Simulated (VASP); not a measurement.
# BaSr3 (Pm-3m) in VASP: a series of runs

Runs on BaSr3. Level: PBEsol. Tasks: single point, relaxation of volume and atoms at fixed shape.

All numbers are computed with VASP 6.6.1; they aren't measurements. Logs are shortened: lines on timing, memory, paths and dates and some standing lists are left out, and cuts for length are marked.

## (1) The cell of the first run

It takes space group Pm-3m (No. 221, cubic). Conventional cell: a = 5.999 Å, b = 5.999 Å, c = 5.999 Å, α = 90.00°, β = 90.00°, γ = 90.00°. Within 5.6 Å of Ba (site symmetry m-3m) lie 12 Sr at 4.24 Å. Within 5.6 Å of Sr (site symmetry 4/mmm) lie 4 Ba at 4.24 Å and 8 Sr at 4.24 Å.

## (2) Single point, PBEsol

The input, INCAR:

```
PREC     = Accurate       # precision mode
ENCUT    = 520            # plane-wave cutoff, eV
EDIFF    = 1E-6           # SCF threshold, eV
ISMEAR   = -1             # smearing method
SIGMA    = 0.05           # smearing width, eV
LREAL    = False          # projectors in reciprocal space
LASPH    = True           # aspherical terms in the spheres
NELM     = 100            # most SCF steps
ALGO     = Normal         # electronic algorithm
ISIF     = 2              # what is computed and relaxed
LWAVE    = False          # write WAVECAR
LCHARG   = True           # write CHGCAR
GGA      = PS             # functional
LELF     = True           # ELF
LVHAR    = True         
NBANDS   = 28             # bands
```

The input, KPOINTS:

```
Automatic mesh
0
Gamma
  4 4 4
```

The input, POSCAR:

```
BaSr3
1.0
    5.9992417407      0.0000000000      0.0000000000
    0.0000000000      5.9992417407      0.0000000000
    0.0000000000      0.0000000000      5.9992417407
Ba Sr
1 3
Direct
    0.0000000000      0.0000000000      0.0000000000
    0.0000000000      0.5000000000      0.5000000000
    0.5000000000      0.0000000000      0.5000000000
    0.5000000000      0.5000000000      0.0000000000
```

Potentials or basis: VASP PAW PBE potentials, release 64 (Ba_sv, Sr_sv).

On the command line:

```bash
$ cat potpaw_PBE.64/Ba_sv/POTCAR potpaw_PBE.64/Sr_sv/POTCAR > POTCAR
$ mpirun -np 1 vasp_std > vasp.out
```

OUTCAR:

```text
PREC = Accurate
   ENCUT = 520
   EDIFF = 1E-6
   ISMEAR = -1
   LREAL = False
   LASPH = True
   NELM = 100
   ISIF = 2
   GGA = PS

 ion  position               nearest neighbor table
   1  0.000  0.000  0.000-   2 4.24   3 4.24   4 4.24   2 4.24   3 4.24   2 4.24   4 4.24   2 4.24
                             3 4.24   4 4.24   3 4.24   4 4.24
   2  0.000  0.500  0.500-   1 4.24   3 4.24   4 4.24   1 4.24   4 4.24   1 4.24   3 4.24   1 4.24
                             3 4.24   4 4.24   4 4.24   3 4.24
   3  0.500  0.000  0.500-   1 4.24   2 4.24   4 4.24   1 4.24   4 4.24   2 4.24   4 4.24   4 4.24
                             1 4.24   2 4.24   1 4.24   2 4.24
   4  0.500  0.500  0.000-   1 4.24   2 4.24   3 4.24   2 4.24   3 4.24   1 4.24   3 4.24   3 4.24
                             1 4.24   2 4.24   2 4.24   1 4.24

  LATTYP: Found a simple cubic cell.
 ALAT       =     5.9992417407

  Lattice vectors:

 A1 = (   5.9992417407,   0.0000000000,   0.0000000000)
 A2 = (   0.0000000000,   5.9992417407,   0.0000000000)
 A3 = (   0.0000000000,   0.0000000000,   5.9992417407)

Analysis of symmetry for initial positions (statically):
=====================================================================
 Subroutine PRICEL returns:
 Original cell was already a primitive cell.

 Routine SETGRP: Setting up the symmetry group for a
 simple cubic supercell.

 Subroutine GETGRP returns: Found 48 space group operations
 (whereof 48 operations were pure point group operations)
 out of a pool of 48 trial point group operations.

The static configuration has the point symmetry O_h .

Analysis of symmetry for dynamics (positions and initial velocities):
=====================================================================
 Subroutine PRICEL returns:
 Original cell was already a primitive cell.

 Routine SETGRP: Setting up the symmetry group for a
 simple cubic supercell.

 Subroutine GETGRP returns: Found 48 space group operations
 (whereof 48 operations were pure point group operations)
 out of a pool of 48 trial point group operations.

The dynamic configuration has the point symmetry O_h .

 Subroutine INISYM returns: Found 48 space group operations
 (whereof 48 operations are pure point group operations),
 and found     1 'primitive' translations

----------------------------------------------------------------------------------------

                                     Primitive cell

  volume of cell :     215.9181

  direct lattice vectors                    reciprocal lattice vectors
     5.999241741  0.000000000  0.000000000     0.166687732  0.000000000  0.000000000
     0.000000000  5.999241741  0.000000000     0.000000000  0.166687732  0.000000000
     0.000000000  0.000000000  5.999241741     0.000000000  0.000000000  0.166687732

  length of vectors
     5.999241741  5.999241741  5.999241741     0.166687732  0.166687732  0.166687732

  position of ions in fractional coordinates (direct lattice)
     0.000000000  0.000000000  0.000000000
     0.000000000  0.500000000  0.500000000
     0.500000000  0.000000000  0.500000000
     0.500000000  0.500000000  0.000000000

  ion indices of the primitive-cell ions
   primitive index   ion index
                 1           1
                 2           2
                 3           3
                 4           4

----------------------------------------------------------------------------------------

 KPOINTS: Automatic mesh

Automatic generation of k-mesh.
 Grid dimensions read from file:
 generate k-points for:    4    4    4

 Generating k-lattice:

  Cartesian coordinates                     Fractional coordinates (reciprocal lattice)
     0.041671933  0.000000000  0.000000000     0.250000000  0.000000000  0.000000000
     0.000000000  0.041671933  0.000000000     0.000000000  0.250000000  0.000000000
     0.000000000  0.000000000  0.041671933     0.000000000  0.000000000  0.250000000

  Length of vectors
     0.041671933  0.041671933  0.041671933

  Shift w.r.t. Gamma in fractional coordinates (k-lattice)
     0.000000000  0.000000000  0.000000000

 Subroutine IBZKPT returns following result:
 ===========================================

 Found     10 irreducible k-points:

 Following reciprocal coordinates:
            Coordinates               Weight
  0.000000  0.000000  0.000000      1.000000
  0.250000  0.000000  0.000000      6.000000
  0.500000  0.000000  0.000000      3.000000
  0.250000  0.250000  0.000000     12.000000
  0.500000  0.250000  0.000000     12.000000
  0.500000  0.500000  0.000000      3.000000
  0.250000  0.250000  0.250000      8.000000
  0.500000  0.250000  0.250000     12.000000
  0.500000  0.500000  0.250000      6.000000
  0.500000  0.500000  0.500000      1.000000
   k-points           NKPTS =     10   k-points in BZ     NKDIM =     10   number of bands    NBANDS=     28
   number of dos      NEDOS =    301   number of ions     NIONS =      4
   total plane-waves  NPLWV = 110592
   dimension x,y,z NGX =    48 NGY =   48 NGZ =   48
   dimension x,y,z NGXF=    96 NGYF=   96 NGZF=   96
   ions per type =               1   3
   NGX,Y,Z   is equivalent  to a cutoff of  13.30, 13.30, 13.30 a.u.
   NGXF,Y,Z  is equivalent  to a cutoff of  26.60, 26.60, 26.60 a.u.
 SYSTEM =  unknown system
   PREC   = accura    normal or accurate (medium, high low for compatibility)
   ISTART =      0    job   : 0-new  1-cont  2-samecut
   ICHARG =      2    charge: 1-file 2-atom 10-const
   ISPIN  =      1    spin polarized calculation?
   LNONCOLLINEAR =      F non collinear calculations
   LSORBIT =      F    spin-orbit coupling
   LASPH  =      T    aspherical Exc in radial PAW
   ENCUT  =  520.0 eV  38.22 Ry    6.18 a.u.  11.15 11.15 11.15*2*pi/ulx,y,z
   NELM   =    100;   NELMIN=  2; NELMDL= -5     # of ELM steps
   EDIFF  = 0.1E-05   stopping-criterion for ELM
   LREAL  =      F    real-space projection
   EDIFFG = 0.1E-04   stopping-criterion for IOM
   NSW    =      0    number of steps for IOM
   IBRION =     -1    ionic relax: 0-MD 1-quasi-New 2-CG
   NFREE  =      0    steps in history (QN), initial steepest desc. (CG)
   ISIF   =      2    stress and relaxation
   ISYM   =      2    0-nonsym 1-usesym 2-fastsym
   POTIM  = 0.5000    time-step for ionic-motion
   TEBEG  =    0.0;   TEEND  =   0.0 temperature during run
   PSTRESS=    0.0 pullay stress
   NELECT =      40.0000    total number of electrons
   NUPDOWN=      -1.0000    fix difference up-down
   EMIN   =  10.00;   EMAX   =-10.00  energy-range for DOS
   EFERMI =   0.00;   METHOD = LEGACY
   ISMEAR =    -1;   SIGMA  =   0.05  broadening in eV -4-tet -1-fermi 0-gaus
   EFERMI_NEDOS =   21; number of points for ismear=-14 and -15
   IALGO  =     38    algorithm
   IMIX   =      4    mixing-type and parameters
     AMIX     =   0.40;   BMIX     =  1.00
     AMIX_MAG =   1.60;   BMIX_MAG =  1.00
  volume/ion in A,a.u.               =      53.98       364.27
  Fermi-wavevector in a.u.,A,eV,Ry     =   0.933251  1.763589 11.850095  0.870957
  Thomas-Fermi vector in A             =   2.059933
   LORBIT       =      0    0 simple, 1 ext, 2 COOP (PROOUT), +10 PAW based schemes
   GGA     = PS    functional components
   LHFCALC =     F    Hartree Fock is set to
   AEXX    =    0.0000 exact exchange contribution
   IVDW    =     0    specifies the selected vdW correction
   LEPSILON=     F    determine dielectric tensor
   LRPA    =     F    only Hartree local field effects (RPA)
 non-spin polarized calculation
  energy-cutoff  :      520.00
  volume of cell :      215.92
 maximum number of plane-waves:      5846
 NGX is ok and might be reduce to    48
   NGX = 23   NGY = 23   NGZ = 23

 number of electron      40.0000001 magnetization

 Free energy of the ion-electron system (eV)
  ---------------------------------------------------
  ext. energy  EPLUGINS =         0.00000000
  ---------------------------------------------------
  free energy    TOTEN  =        -7.68333466 eV

  energy without entropy =       -7.65733401  energy(sigma->0) =       -7.67033433

 E-fermi :   1.7338     XC(G=0):  -7.6258

 val. band max:        1.5442929875   @ k =   0.2500   0.2500   0.0000
 cond. band min:       1.7867729687   @ k =   0.5000   0.5000   0.5000
 fundamental gap:      0.2424799812
 Fermi energy:         1.7337585100

 k-point     1 :       0.0000    0.0000    0.0000
  band No.  band energies     occupation
      1     -34.7507      2.00000
      2     -34.7352      2.00000
      3     -34.7352      2.00000
      4     -26.9820      2.00000
      5     -16.8258      2.00000
      6     -16.8258      2.00000
[... 20 lines left out ...]
     27       3.9528      0.00000
     28       3.9528      0.00000

 k-point     2 :       0.2500    0.0000    0.0000
  band No.  band energies     occupation
      1     -34.7488      2.00000
      2     -34.7372      2.00000
      3     -34.7352      2.00000
      4     -26.9820      2.00000
      5     -16.8138      2.00000
      6     -16.8138      2.00000
[... 20 lines left out ...]
     27       3.4757      0.00000
     28       4.1456      0.00000

 k-point     3 :       0.5000    0.0000    0.0000
  band No.  band energies     occupation
      1     -34.7455      2.00000
      2     -34.7404      2.00000
      3     -34.7352      2.00000
      4     -26.9819      2.00000
      5     -16.7974      2.00000
      6     -16.7974      2.00000
[... 20 lines left out ...]
     27       3.6428      0.00000
     28       3.8379      0.00000

 k-point     4 :       0.2500    0.2500    0.0000
  band No.  band energies     occupation
      1     -34.7470      2.00000
      2     -34.7378      2.00000
      3     -34.7364      2.00000
      4     -26.9819      2.00000
      5     -16.8188      2.00000
      6     -16.8012      2.00000
[... 144 lines left out ...]
     27       3.5120      0.00000
     28       3.6696      0.00000

 k-point     9 :       0.5000    0.5000    0.2500
  band No.  band energies     occupation
      1     -34.7404      2.00000
      2     -34.7404      2.00000
      3     -34.7404      2.00000
      4     -26.9817      2.00000
      5     -16.8464      2.00000
      6     -16.8137      2.00000
[... 20 lines left out ...]
     27       3.4778      0.00000
     28       3.4778      0.00000

 k-point    10 :       0.5000    0.5000    0.5000
  band No.  band energies     occupation
      1     -34.7404      2.00000
      2     -34.7404      2.00000
      3     -34.7404      2.00000
      4     -26.9815      2.00000
      5     -16.8696      2.00000
      6     -16.8155      2.00000
[... 20 lines left out ...]
     27       3.7932      0.00000
     28       3.8011      0.00000

------------------------ aborting loop because EDIFF is reached ----------------------------------------

  FORCE on cell =-STRESS in cart. coord.  units (eV):
  Direction    XX          YY          ZZ          XY          YZ          ZX
  --------------------------------------------------------------------------------------
  -------------------------------------------------------------------------------------
  Total        0.0873324      0.0873324      0.0873324     -0.0000000     -0.0000000     -0.0000000
  in kB        0.6480329      0.6480329      0.6480329     -0.0000000     -0.0000000     -0.0000000
  external PRESSURE =       0.6480329 kB  Pullay stress =       0.0000000 kB

 VOLUME and BASIS-vectors are now :
 -----------------------------------------------------------------------------
  energy-cutoff  :      520.00
  volume of cell :      215.92
      direct lattice vectors                 reciprocal lattice vectors
     5.999241741  0.000000000  0.000000000     0.166687732  0.000000000  0.000000000
     0.000000000  5.999241741  0.000000000     0.000000000  0.166687732  0.000000000
     0.000000000  0.000000000  5.999241741     0.000000000  0.000000000  0.166687732

 POSITION                                       TOTAL-FORCE (eV/Angst)
 -----------------------------------------------------------------------------------
      0.00000      0.00000      0.00000         0.000000      0.000000      0.000000
      0.00000      2.99962      2.99962         0.000000      0.000000      0.000000
      2.99962      0.00000      2.99962         0.000000      0.000000      0.000000
      2.99962      2.99962      0.00000         0.000000      0.000000      0.000000
 -----------------------------------------------------------------------------------
    total drift:                                0.000000     -0.000000     -0.000000

  FREE ENERGIE OF THE ION-ELECTRON SYSTEM (eV)
  ---------------------------------------------------
  free  energy   TOTEN  =        -7.6833346609 eV

  energy  without entropy=       -7.6573340061  energy(sigma->0) =       -7.67033433
```

Run time: 59 s. Hardware: 1 thread of Oxide Virtual Turin-like, shared host; peak memory 0.3 GiB.

What came out:

```
Free energy            : -7.6833 eV
Pressure               : 0.1 GPa
Band gap on the k mesh : zero (bands 20 and 21 overlap by 0.12 eV)
```

Levels at points of the mesh, in eV from the Fermi level:
| k point | band 18 | band 19 | band 20 | band 21 | band 22 | band 23 |
| --- | --- | --- | --- | --- | --- | --- |
| (0.00, 0.00, 0.00) | -0.92 | -0.92 | -0.52 | 0.10 | 0.10 | 0.10 |
| (0.50, 0.00, 0.00) | -2.19 | -0.23 | 0.18 | 0.40 | 0.40 | 0.77 |
| (0.50, 0.50, 0.00) | -1.14 | -1.14 | -0.96 | 0.58 | 0.58 | 0.79 |
| (0.50, 0.50, 0.50) | -1.33 | -1.33 | -0.64 | 0.05 | 0.51 | 0.51 |

Caveat: the PAW data sets were made with another functional, which shifts forces and pressure a little; spin-orbit coupling is left out, which moves the levels of the heavy elements.

## (3) Relaxation of volume and atoms at fixed shape, PBEsol

This run uses another cell than the first one, of 57.87 Å³/atom.

The input, INCAR:

```
SYSTEM = BaSr3
PREC = Accurate
ENCUT = 600
EDIFF = 1E-6
ISMEAR = -1
SIGMA = 0.05
LREAL = .FALSE.
LASPH = .TRUE.
NELM = 60
ALGO = Normal
ISIF = 8
LWAVE = .FALSE.
LCHARG = .FALSE.
GGA = PS
IBRION = 2
NSW = 80
EDIFFG = -0.03
```

The input, KPOINTS:

```
Automatic mesh
0
G
  4 4 4
  0 0 0
```

The input, POSCAR:

```
BaSr3
1.0
    6.1400000000      0.0000000000      0.0000000000
    0.0000000000      6.1400000000      0.0000000000
    0.0000000000      0.0000000000      6.1400000000
Ba Sr
1 3
Direct
    0.0000000000      0.0000000000      0.0000000000
    0.0000000000      0.5000000000      0.5000000000
    0.5000000000      0.0000000000      0.5000000000
    0.5000000000      0.5000000000      0.0000000000
```

Potentials or basis: VASP PAW PBE potentials, release 64 (Ba_sv, Sr_sv).

On the command line:

```bash
$ cat potpaw_PBE.64/Ba_sv/POTCAR potpaw_PBE.64/Sr_sv/POTCAR > POTCAR
$ mpirun -np 1 vasp_std > vasp.out
```

Wall time 2.2 min (1 thread of Oxide Virtual Turin-like, shared host); peak memory 0.37 GiB.

Results (log left out):

```yaml
Free_energy: -7.6834 eV
Relaxed_volume: 54.25 Å³/atom
Relaxed_cell: a = 6.009 Å, b = 6.009 Å, c = 6.009 Å, α = 90.00°, β = 90.00°, γ = 90.00°
Space_group_after_relaxing_to_0.1_Å: Pm-3m (No. 221)
Energy_gained_by_relaxing: 8.1 meV/atom
Ionic_steps: 3
Pressure_after_relaxing: 0.0 GPa
Band_gap_on_the_k_mesh: zero (bands 20 and 21 overlap by 0.13 eV)
```

The path:
| step | energy change (eV) | largest force (eV/Å) | pressure (GPa) | volume (Å³) |
| --- | --- | --- | --- | --- |
| 1 | 0.0000 | 0.0000 | -0.69 | 231.48 |
| 2 | -0.0260 | 0.0000 | -0.32 | 223.27 |
| 3 | -0.0323 | 0.0000 | 0.00 | 217.01 |

Final structure:
```
CELL_PARAMETERS angstrom
6.00934 0.00000 0.00000
0.00000 6.00934 0.00000
0.00000 0.00000 6.00934
ATOMIC_POSITIONS crystal
Ba 0.00000 0.00000 0.00000
Sr 0.00000 0.50000 0.50000
Sr 0.50000 0.00000 0.50000
Sr 0.50000 0.50000 0.00000
```

Levels at points of the mesh, in eV from the Fermi level:
| k point | band 18 | band 19 | band 20 | band 21 | band 22 | band 23 |
| --- | --- | --- | --- | --- | --- | --- |
| (0.00, 0.00, 0.00) | -0.91 | -0.91 | -0.51 | 0.11 | 0.11 | 0.11 |
| (0.50, 0.00, 0.00) | -2.19 | -0.22 | 0.18 | 0.40 | 0.40 | 0.78 |
| (0.50, 0.50, 0.00) | -1.14 | -1.14 | -0.96 | 0.58 | 0.58 | 0.79 |
| (0.50, 0.50, 0.50) | -1.32 | -1.32 | -0.64 | 0.05 | 0.50 | 0.50 |

Caveat: the PAW data sets were made with another functional, which shifts forces and pressure a little; spin-orbit coupling is left out, which moves the levels of the heavy elements.

The gap in the log of VASP goes by the Fermi energy; the results here count the filled bands.